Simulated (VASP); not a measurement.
## SnO (space group P4/nmm): computed properties

The numbers are results of PBEsol GGA, VASP's PBE PAW potentials (set 64) (plane waves; VASP 6.6.1), not measurements.

```json
{
  "space_group": "P4/nmm (129)",
  "cell": "a = b = 3.8113 Å, c = 4.7301 Å, α = β = γ = 90.00°",
  "volume_per_atom": "17.18 Å^3/atom",
  "band gap (over mesh and band path)": "none (metal, semimetal or under 0.01 eV)",
  "hill_bulk_modulus": "44.4 GPa",
  "hill_shear_modulus": "27.1 GPa",
  "Poisson's ratio": "0.247",
  "band_gap_with_spin_orbit_coupling": "none (metallic)",
  "density": "6.51 g/cm³",
  "optical Γ-point spectrum": "114 (×2), 209, 265 (×2), 348, 363, 455 (×2) cm⁻¹",
  "C11": "103 GPa",
  "C12": "90.8 GPa",
  "C13": "16.1 GPa",
  "C33": "39.7 GPa",
  "C44": "30.0 GPa",
  "C66": "85.3 GPa"
}
```

```cif
data_O2Sn2
_chemical_formula_sum 'Sn2 O2'
_space_group_name_H-M_alt 'P 1'
_space_group_IT_number 1
_cell_length_a 3.81129
_cell_length_b 3.81129
_cell_length_c 4.73012
_cell_angle_alpha 90.000
_cell_angle_beta 90.000
_cell_angle_gamma 90.000
loop_
_space_group_symop_operation_xyz
  'x, y, z'
loop_
_atom_site_label
_atom_site_type_symbol
_atom_site_fract_x
_atom_site_fract_y
_atom_site_fract_z
_atom_site_occupancy
Sn1 Sn 0.50000 0.00000 0.24387 1
Sn2 Sn 0.00000 0.50000 0.75613 1
O1 O 0.00000 0.00000 0.00000 1
O2 O 0.50000 0.50000 0.00000 1
```

Without a dispersion term in the relaxation, distances and binding between the weakly bound layers, chains or molecules are unreliable, and so is what depends on them. Finite-difference elastic constants of metals are sensitive to mesh and smearing; shear constants can be off by tens of GPa. Unless said otherwise, spin-orbit coupling is left out, though it shifts the bands of the heavy elements here.

The structure comes from a measured SnO entry (P4/nmm) of the Crystallography Open Database, whose conditions weren't checked. It was relaxed first, which changed the volume by -5 %. Symmetry was kept, so distortions that lower it aren't found.
